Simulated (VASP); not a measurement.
**LiH in VASP: how settings move the PBE single point**

The PBE single point of rocksalt LiH, under +1.5 % strain along [111] alone is repeated with altered inputs. Which of them can be trusted?

Program: VASP 6.6.1. PAW datasets, plane waves. Computed at 0 K without zero-point motion; spin polarisation is off (in the reference).

## Step 1: Starting point

The cell comes from an earlier relaxation with r2SCAN in another program, then strained, with the atoms relaxed again. Some of the altered inputs switch spin polarisation on.

It is trigonal, R-3m (No. 166); conventional cell a = 2.833 Å, c = 7.043 Å, 8.16 Å³ an atom. Li has 6 H at 2.01 Å; H has 6 Li at 2.01 Å.

As a file:

```cif
data_structure
_symmetry_space_group_name_H-M 'P 1'
_symmetry_Int_Tables_number 1
_cell_length_a 2.8611
_cell_length_b 2.8611
_cell_length_c 2.8611
_cell_angle_alpha 59.344
_cell_angle_beta 59.344
_cell_angle_gamma 59.344
_cell_volume 16.31
loop_
_atom_site_label
_atom_site_type_symbol
_atom_site_fract_x
_atom_site_fract_y
_atom_site_fract_z
_atom_site_occupancy
Li1 Li 0.00000 0.00000 0.00000 1
H1 H 0.50000 0.50000 0.50000 1
```

## Step 2: The reference run

INCAR reads:

```
ENCUT = 520.000000
SIGMA = 0.020000
EDIFF = 1.00e-07
GGA = PE
PREC = Accurate
IBRION = -1
ISIF = 2
ISMEAR = -1
NBANDS = 9
NELM = 120
NSW = 0
LASPH = .TRUE.
LCHARG = .FALSE.
LWAVE = .FALSE.
LREAL = .FALSE.
```

KPOINTS reads:

```
KPOINTS created by Atomic Simulation Environment
0
Gamma
10 10 10
0 0 0
```

POSCAR reads:

```
Li H
 1.0000000000000000
     0.0200299484000000    2.0230247895000000    2.0230247895000000
     2.0230247895000000    0.0200299484000000    2.0230247895000000
     2.0230247895000000    2.0230247895000000    0.0200299484000000
 Li  H
   1   1
Cartesian
  0.0000000000000000  0.0000000000000000  0.0000000000000000
  2.0330397636999988  2.0330397636999988  2.0330397636999997
```

A file KPOINTS_OPT adds named points for the levels; it doesn't enter the self-consistent loop.

Potentials: the recommended PBE PAW datasets, 4 valence electrons.

On the command line:

```console
mpirun -np 1 vasp_std
```

The closing lines of the self-consistent loop in OSZICAR:

```text
DAV:   9    -0.612598375416E+01    0.38683E-04   -0.16223E-04  2733   0.482E-02    0.697E-03
DAV:  10    -0.612598331205E+01    0.44210E-06   -0.64370E-06  2355   0.182E-02    0.237E-03
DAV:  11    -0.612598330388E+01    0.81782E-08   -0.19238E-07  3031   0.208E-03
   1 F= -.61259833E+01 E0= -.61259833E+01  d E =-.408702E-15
```

Run time: 9.4 s. Hardware: 1 MPI rank of Intel Xeon Platinum 8488C, shared host; peak memory 0.14 GiB.

It gives: energy (σ→0) -6.1260 eV, pressure -0.74 GPa, gap on the mesh 2.99 eV.

## Step 3: Altered input 1

Edit INCAR of step 2 so:

```diff
@@ -15 +15,4 @@
 LREAL = .FALSE.
+IVDW = 11
+ALGO = Fast
+NELECT = 3.9
```

KPOINTS is that of step 2.

POSCAR is that of step 2.

On the command line:

```console
mpirun -np 1 vasp_std
```

Standard output, without the iteration lines:

```text
POSCAR found type information on POSCAR LiH
 POSCAR found :  2 types and       2 ions
 LDA part: xc-table for (Slater+PW92), standard interpolation
 POSCAR, INCAR and KPOINTS ok, starting setup
 FFT: planning ... GRIDC
 FFT: planning ... GRID_SOFT
 FFT: planning ... GRID
 WAVECAR not read
 entering main loop
 the old and the new charge density differ
    0.243E+00
WARNING in EDDRMM: call to ZHEGV failed, returncode =   8  4      6
WARNING in EDDRMM: call to ZHEGV failed, returncode =   6  3      4
WARNING in EDDRMM: call to ZHEGV failed, returncode =   6  3      5
WARNING in EDDRMM: call to ZHEGV failed, returncode =   6  3      8
```

OSZICAR:

```text
N       E                     dE             d eps       ncg     rms          rms(c)
DAV:   1    -0.190578085745E+01   -0.19058E+01   -0.94213E+02  2120   0.288E+02
DAV:   2    -0.618206277320E+01   -0.42763E+01   -0.41935E+01  2968   0.526E+01
DAV:   3    -0.624097458741E+01   -0.58912E-01   -0.58771E-01  2511   0.509E+00
DAV:   4    -0.624127557073E+01   -0.30098E-03   -0.30096E-03  2947   0.331E-01
DAV:   5    -0.624127682048E+01   -0.12498E-05   -0.12496E-05  2479   0.161E-02    0.243E+00
RMM:   6    -0.614687914599E+01    0.94398E-01   -0.12549E-02  2711   0.646E-01    0.131E+00
RMM:   7    -0.610117929050E+01    0.45700E-01   -0.37944E-02  3137   0.102E+00    0.208E-01
RMM:   8    -0.610261518963E+01   -0.14359E-02   -0.23257E-03  3016   0.321E-01    0.153E-01
RMM:   9    -0.610218642667E+01    0.42876E-03   -0.12263E-03  3262   0.200E-01    0.185E-02
RMM:  10    -0.610225779508E+01   -0.71368E-04   -0.43903E-04  3390   0.112E-01    0.350E-02
RMM:  11    -0.610228052338E+01   -0.22728E-04   -0.16312E-04  3434   0.605E-02    0.298E-02
RMM:  12    -0.610228091986E+01   -0.39648E-06   -0.46852E-05  3379   0.308E-02    0.214E-02
RMM:  13    -0.610228158686E+01   -0.66699E-06   -0.16656E-05  3365   0.166E-02    0.180E-02
RMM:  14    -0.610227782639E+01    0.37605E-05   -0.50983E-06  2923   0.132E-02    0.270E-03
RMM:  15    -0.610227807094E+01   -0.24455E-06   -0.14312E-06  3052   0.665E-03    0.283E-03
RMM:  16    -0.610227827883E+01   -0.20789E-06   -0.72610E-07  2629   0.385E-03    0.184E-03
RMM:  17    -0.610227832336E+01   -0.44534E-07   -0.23863E-07  2380   0.218E-03
   1 F= -.63119663E+01 E0= -.63114740E+01  d E =-.984667E-03
```

Parts of OUTCAR:

```text
k-points           NKPTS =    116   k-points in BZ     NKDIM =    116   number of bands    NBANDS=      9

   NELECT =       3.9000    total number of electrons

   dimension x,y,z NGX =    24 NGY =   24 NGZ =   24
   dimension x,y,z NGXF=    48 NGYF=   48 NGZF=   48

  energy-cutoff  :      520.00
  volume of cell :       16.31
      direct lattice vectors                 reciprocal lattice vectors
     0.020029948  2.023024789  2.023024789    -0.250855890  0.248396519  0.248396519
     2.023024789  0.020029948  2.023024789     0.248396519 -0.250855890  0.248396519
     2.023024789  2.023024789  0.020029948     0.248396519  0.248396519 -0.250855890

 k-points in reciprocal lattice and weights: KPOINTS created by Atomic Simulation Env
   0.00000000  0.00000000  0.00000000       0.001
   0.10000000  0.00000000  0.00000000       0.006
   0.20000000  0.00000000  0.00000000       0.006
   0.30000000  0.00000000 -0.00000000       0.006
   0.40000000 -0.00000000 -0.00000000       0.006
   0.50000000  0.00000000 -0.00000000       0.003
   0.10000000  0.10000000 -0.00000000       0.006
   0.20000000  0.10000000 -0.00000000       0.012
[... 108 more k-points ...]

 E-fermi :  -0.5070

 k-point     1 :       0.0000    0.0000    0.0000
  band No.  band energies     occupation
      1     -44.1220      2.00000
      2      -5.3180      2.00000
      3      15.8828      0.00000
      4      17.6115      0.00000
      5      18.0546      0.00000
      6      18.0546      0.00000
      7      22.2873      0.00000
      8      22.8069      0.00000
      9      22.8069      0.00000

 k-point     2 :       0.1000    0.0000    0.0000
  band No.  band energies     occupation
      1     -44.1178      2.00000
      2      -5.1415      2.00000
      3      14.5913      0.00000
      4      16.8706      0.00000
      5      17.2880      0.00000
      6      17.6559      0.00000
      7      22.0622      0.00000
      8      23.1812      0.00000
      9      23.6510      0.00000

 k-point     3 :       0.2000    0.0000    0.0000
  band No.  band energies     occupation
      1     -44.1066      2.00000
      2      -4.6263      2.00000
      3      11.4773      0.00000
      4      15.4908      0.00000
      5      16.7063      0.00000
      6      17.0091      0.00000
      7      22.8528      0.00000
      8      23.1216      0.00000
      9      23.2428      0.00000

 k-point     4 :       0.3000    0.0000   -0.0000
  band No.  band energies     occupation
      1     -44.0927      2.00000
      2      -3.8334      2.00000
      3       8.3686      0.00000
      4      14.4361      0.00000
      5      16.3620      0.00000
      6      16.6069      0.00000
      7      21.0276      0.00000
      8      21.1794      0.00000
      9      24.3845      0.00000

 k-point     5 :       0.4000   -0.0000   -0.0000
  band No.  band energies     occupation
      1     -44.0814      2.00000
      2      -2.9643      2.00000
      3       6.0298      0.00000
      4      13.7560      0.00000
      5      16.3451      0.00000
      6      16.5281      0.00000
      7      19.4872      0.00000
      8      19.6998      0.00000
      9      26.1924      0.00000

[... the tables of k-points 6 to 116 left out ...]

  Total      -0.74920    -0.74920    -0.74920    -0.03945    -0.03945    -0.03945
  in kB     -73.58224   -73.58224   -73.58224    -3.87425    -3.87425    -3.87425
  external pressure =      -73.58 kB  Pullay stress =        0.00 kB

 POSITION                                       TOTAL-FORCE (eV/Angst)
 -----------------------------------------------------------------------------------
      0.00000      0.00000      0.00000         0.000000      0.000000      0.000000
      2.03304      2.03304      2.03304        -0.000000     -0.000000     -0.000000
 -----------------------------------------------------------------------------------
    total drift:                                0.000000     -0.000000     -0.000000

  FREE ENERGIE OF THE ION-ELECTRON SYSTEM (eV)
  ---------------------------------------------------
  free  energy   TOTEN  =        -6.3119663085 eV

  energy  without entropy=       -6.3109816414  energy(sigma->0) =       -6.31147397
```

Run time: 15 s. Hardware: 1 MPI rank of Intel Xeon Platinum 8488C, shared host; peak memory 0.15 GiB.

Changed: IVDW = 11, ALGO = Fast, NELECT = 3.9. The run ends normally. Its total energy is on another scale than the reference's; the pressure goes from -0.7 to -7.4 GPa. The dispersion term adds attraction between the atoms and leaves the bands as they are. The pressure of a charged cell depends on the background and is no physical response. The cell is charged, with a uniform background to balance it.

(Continued in part 2 of 2.)
